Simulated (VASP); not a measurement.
Input:

```
CELL_PARAMETERS angstrom
      6.22095     0.00000     0.00000
      0.00000     6.22095     0.00000
      0.00000     0.00000     6.22095
ATOMIC_POSITIONS crystal
  Cs 0.00000 0.00000 0.00000
  I  0.00000 0.50000 0.50000
  I  0.50000 0.00000 0.50000
  I  0.50000 0.50000 0.00000
  Sn 0.50000 0.50000 0.50000
```

Method: SCAN meta-GGA, VASP's PBE PAW potentials (set 64) (plane waves; VASP). Settings: 400 eV cut-off, 4×4×4 Γ-centred mesh, tetrahedra with Blöchl corrections, potentials Cs_sv I Sn_d.

Unless said otherwise, spin-orbit coupling is left out, though it shifts the bands of the heavy elements here.

Task: Tabulate the total density of states (states/eV per cell) against energy (eV; zero at the valence-band maximum or, without a gap, the Fermi level).

Result: 
(E (eV), DOS (states/eV)): (-9.91, 0.00); (-9.70, 0.00); (-9.39, 40.0); (-9.18, 0.00); (-8.98, 0.00); (-8.77, 0.09); (-8.46, 0.83); (-8.25, 1.53); (-8.05, 2.07); (-7.84, 1.97); (-7.53, 1.21); (-7.32, 0.61); (-7.12, 0.25); (-6.91, 0.10); (-6.60, 0.00); (-6.39, 0.00); (-6.19, 0.00); (-5.98, 0.00); (-5.67, 0.00); (-5.46, 0.00); (-5.26, 0.00); (-5.05, 0.00); (-4.74, 3.60); (-4.53, 2.98); (-4.33, 2.79); (-4.12, 2.64); (-3.81, 4.47); (-3.60, 5.18); (-3.40, 5.45); (-3.19, 3.03); (-2.88, 9.11); (-2.67, 7.52); (-2.47, 12.0); (-2.26, 14.1); (-1.95, 3.38); (-1.74, 1.63); (-1.54, 1.73); (-1.33, 1.14); (-1.02, 0.71); (-0.81, 0.34); (-0.61, 0.14); (-0.40, 0.06); (-0.09, 0.00); (0.12, 0.00); (0.32, 0.00); (0.53, 0.14); (0.84, 1.52); (1.05, 1.27); (1.25, 1.32); (1.46, 1.30); (1.77, 1.28); (1.98, 1.27); (2.18, 1.26); (2.39, 1.25); (2.70, 3.41); (2.91, 3.23); (3.11, 2.32); (3.32, 1.68); (3.63, 2.35); (3.84, 2.61)
Within 2 eV below the valence-band maximum the largest weight inside VASP's projection spheres is I p, then Sn s.

The structure comes from a measured CsSnI3 entry (Pm-3m) of the Crystallography Open Database, whose conditions weren't checked. It was relaxed first.
